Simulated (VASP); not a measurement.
OSZICAR of a VASP run on TiC (rock salt):

File OSZICAR:
```
       N       E                     dE             d eps       ncg     rms          rms(c)
DAV:   1     0.121721708232E+03    0.12172E+03   -0.84652E+03  2500   0.158E+03
DAV:   2    -0.131720182760E+02   -0.13489E+03   -0.12846E+03  2616   0.383E+02
DAV:   3    -0.231174206502E+02   -0.99454E+01   -0.95132E+01  3312   0.986E+01
DAV:   4    -0.235856137605E+02   -0.46819E+00   -0.46737E+00  3264   0.206E+01
DAV:   5    -0.236018689628E+02   -0.16255E-01   -0.16254E-01  3388   0.348E+00    0.177E+01
DAV:   6    -0.187024943757E+02    0.48994E+01   -0.33221E+01  2992   0.694E+01    0.748E+00
DAV:   7    -0.180059812825E+02    0.69651E+00   -0.53946E+00  3164   0.290E+01    0.455E+00
DAV:   8    -0.179690530981E+02    0.36928E-01   -0.13412E-01  2664   0.459E+00    0.313E+00
DAV:   9    -0.179608073468E+02    0.82458E-02   -0.22729E-01  2884   0.621E+00    0.844E-01
DAV:  10    -0.179577631830E+02    0.30442E-02   -0.17313E-02  3636   0.177E+00    0.663E-01
DAV:  11    -0.179551814802E+02    0.25817E-02   -0.90903E-03  2764   0.148E+00    0.136E-01
DAV:  12    -0.179551633893E+02    0.18091E-04   -0.41879E-04  3024   0.231E-01    0.418E-02
DAV:  13    -0.179551551369E+02    0.82524E-05   -0.24892E-05  2876   0.457E-02    0.176E-02
DAV:  14    -0.179551526400E+02    0.24968E-05   -0.70382E-06  3412   0.375E-02    0.295E-03
DAV:  15    -0.179551528188E+02   -0.17872E-06   -0.12373E-07  2044   0.474E-03    0.131E-03
DAV:  16    -0.179551526881E+02    0.13063E-06   -0.64491E-08  1464   0.202E-03    0.343E-04
DAV:  17    -0.179551526666E+02    0.21488E-07   -0.11235E-08  1336   0.113E-03
   1 F= -.17955153E+02 E0= -.17955182E+02  d E =0.881667E-04
```

**Question.** Which electronic solver shows in the log?

**Answer.** It is blocked Davidson (ALGO = Normal, or the opening steps of other solvers). The INCAR had ALGO = Normal.

**Question.** Can the final energy be trusted as converged?

**Answer.** The run converged. It stopped with EDIFF = 1E-7, NELM = 100 (revPBE GGA, plane waves, VASP's PBE PAW potentials (set 64)).

The compound is TiC in the rock salt structure. This cell is one point of a volume scan, at 1.03 of the reference volume.
